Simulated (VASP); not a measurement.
Here is the system:

```xyz
4
Lattice="2.1113 1.2190 6.8432 -2.1113 1.2190 6.8432 0.0000 -2.4380 6.8432" Properties=species:S:1:pos:R:3 pbc="T T T"
Na     0.0000     0.0000    10.2648
Ce     0.0000     0.0000     0.0000
Se     0.0000     0.0000    15.3075
Se     0.0000     0.0000     5.2221
```

All values below come from PBEsol GGA, VASP's PBE PAW potentials (set 64) (plane waves; VASP). Settings: 400 eV cut-off, Gaussian smearing of 0.050 eV, potentials Na_pv Ce Se.

The run has a spin-polarised start. Other spin orders were not tried in this run.

Task: Estimate the cell moment, band gap (along the path) with the smallest direct gap where there is one.

Result: 
| Property | Result |
|---|---|
| band gap (along the path) | none (metal, semimetal or under 0.01 eV) |
| cell moment | 1.00 μB |

No Hubbard U was applied. Semilocal functionals often make compounds with a partly filled 4f shell metallic, so the missing gap may come from the functional and doesn't show that the real compound is a metal.

The structure comes from a computed database's NaCeSe2 entry (R-3m); how it stands against other phases isn't given here. It was relaxed first.
